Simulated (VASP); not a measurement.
Method: LDA (Ceperley-Alder, Perdew-Zunger), VASP's LDA PAW potentials (set 64) (plane waves; VASP 6.6.1).

VASP input:

**INCAR**
```
SYSTEM  =  SiRh
PREC  =  Accurate; ENCUT  =  400; LREAL  =  .False.
LASPH  =  .True.; ICHARG  =  11
EDIFF  =  1E-7; NELM  =  100; ALGO  =  Normal
LMAXMIX  =  4
ISMEAR  =  0; SIGMA  =  0.05
LWAVE  =  .False.; LCHARG  =  .False.; LORBIT  =  11
```

**KPOINTS**
```
k-points along high-symmetry lines
7
Line-mode
Reciprocal
  0.000000   0.000000   0.000000 ! GAMMA
  0.500000   0.000000   0.000000 ! X

  0.500000   0.000000   0.000000 ! X
  0.500000   0.500000   0.000000 ! S

  0.500000   0.500000   0.000000 ! S
  0.000000   0.500000   0.000000 ! Y

  0.000000   0.500000   0.000000 ! Y
  0.000000   0.000000   0.000000 ! GAMMA

  0.000000   0.000000   0.000000 ! GAMMA
  0.000000   0.000000   0.500000 ! Z

  0.000000   0.000000   0.500000 ! Z
  0.500000   0.000000   0.500000 ! U

  0.500000   0.000000   0.500000 ! U
  0.500000   0.500000   0.500000 ! R

  0.500000   0.500000   0.500000 ! R
  0.000000   0.500000   0.500000 ! T

  0.000000   0.500000   0.500000 ! T
  0.000000   0.000000   0.500000 ! Z

  0.500000   0.000000   0.000000 ! X
  0.500000   0.000000   0.500000 ! U

  0.000000   0.500000   0.000000 ! Y
  0.000000   0.500000   0.500000 ! T

  0.500000   0.500000   0.000000 ! S
  0.500000   0.500000   0.500000 ! R
```

**POSCAR**
```
SiRh
1
    5.4977860073    -0.0000000000     0.0000000000
    0.0000000000     3.0467349304     0.0000000000
    0.0000000000     0.0000000000     6.3293307820
Si Rh
4 4
Direct
  0.1852073204   0.2500000000   0.4434263975
  0.8147926796   0.7500000000   0.5565736025
  0.3147926796   0.7500000000   0.9434263975
  0.6852073204   0.2500000000   0.0565736025
  0.0031237820   0.2500000000   0.7981302322
  0.9968762180   0.7500000000   0.2018697678
  0.4968762180   0.7500000000   0.2981302322
  0.5031237820   0.2500000000   0.7018697678
```

POTCAR, in this order: Si Rh_pv (LDA.64 set). Program: vasp_std. Read from the step before: CHGCAR.

What VASP printed:

OSZICAR:
```
       N       E                     dE             d eps       ncg     rms          rms(c)
DAV:   1     0.700001401058E+03    0.70000E+03   -0.39192E+04  8624   0.146E+03
DAV:   2    -0.320438885566E+02   -0.73205E+03   -0.71130E+03  8175   0.456E+02
DAV:   3    -0.641932735569E+02   -0.32149E+02   -0.31281E+02  8897   0.933E+01
DAV:   4    -0.647992423942E+02   -0.60597E+00   -0.60283E+00  8573   0.123E+01
DAV:   5    -0.648101258470E+02   -0.10883E-01   -0.10878E-01  8786   0.167E+00
DAV:   6    -0.648104303735E+02   -0.30453E-03   -0.30450E-03  8772   0.265E-01
DAV:   7    -0.648104417996E+02   -0.11426E-04   -0.11426E-04  8796   0.479E-02
DAV:   8    -0.648104422725E+02   -0.47287E-06   -0.47319E-06  8556   0.941E-03
DAV:   9    -0.648104422969E+02   -0.24425E-07   -0.23491E-07  6264   0.193E-03
   1 F= -.64810442E+02 E0= -.64801249E+02  d E =-.183876E-01
```

**OUTCAR**
```
 val. band max:       11.4599478716   @ k =   0.5000   0.5000   0.1667

 cond. band min:      11.4751231858   @ k =   0.5000   0.5000   0.2500



 k-point     1 :       0.0000    0.0000    0.0000
  band No.  band energies     occupation
      1     -35.2055      2.00000
      2     -35.1943      2.00000
      3     -35.0748      2.00000
      4     -35.0714      2.00000
      5     -34.9905      2.00000
      6     -34.9683      2.00000
      7     -34.9206      2.00000
      8     -34.9141      2.00000
      9     -34.8542      2.00000
     10     -34.8286      2.00000
     11     -34.8255      2.00000
     12     -34.8007      2.00000
     13      -0.8798      2.00000
     14       1.2767      2.00000
     15       2.5934      2.00000
     16       3.9267      2.00000
     17       4.5658      2.00000
     18       5.1658      2.00000
     19       6.3467      2.00000
     20       6.5972      2.00000
     21       6.6953      2.00000
     22       6.7839      2.00000
     23       7.4992      2.00000
     24       7.6132      2.00000
     25       7.6524      2.00000
     26       7.7182      2.00000
     27       8.2115      2.00000
     28       8.4562      2.00000
     29       8.4941      2.00000
     30       8.5392      2.00000
     31       8.7877      2.00000
     32       8.8592      2.00000
     33       9.2144      2.00000
     34       9.6302      2.00000
     35       9.8904      2.00000
     36      10.2257      2.00000
     37      10.3684      2.00000
     38      10.8709      2.00000
     39      11.6676      0.00000
     40      13.5712      0.00000
     41      13.7258      0.00000
     42      14.3801      0.00000
     43      16.3919      0.00000
     44      16.6262      0.00000
     45      17.3052      0.00000

 k-point     2 :       0.0833    0.0000    0.0000
  band No.  band energies     occupation
      1     -35.2018      2.00000
      2     -35.1907      2.00000
      3     -35.0758      2.00000
      4     -35.0701      2.00000
...
```

The density is held fixed in this step, so its total energy and stress have no physical meaning.

The structure comes from a computed database's SiRh entry (Pnma); how it stands against other phases isn't given here. It was relaxed first.
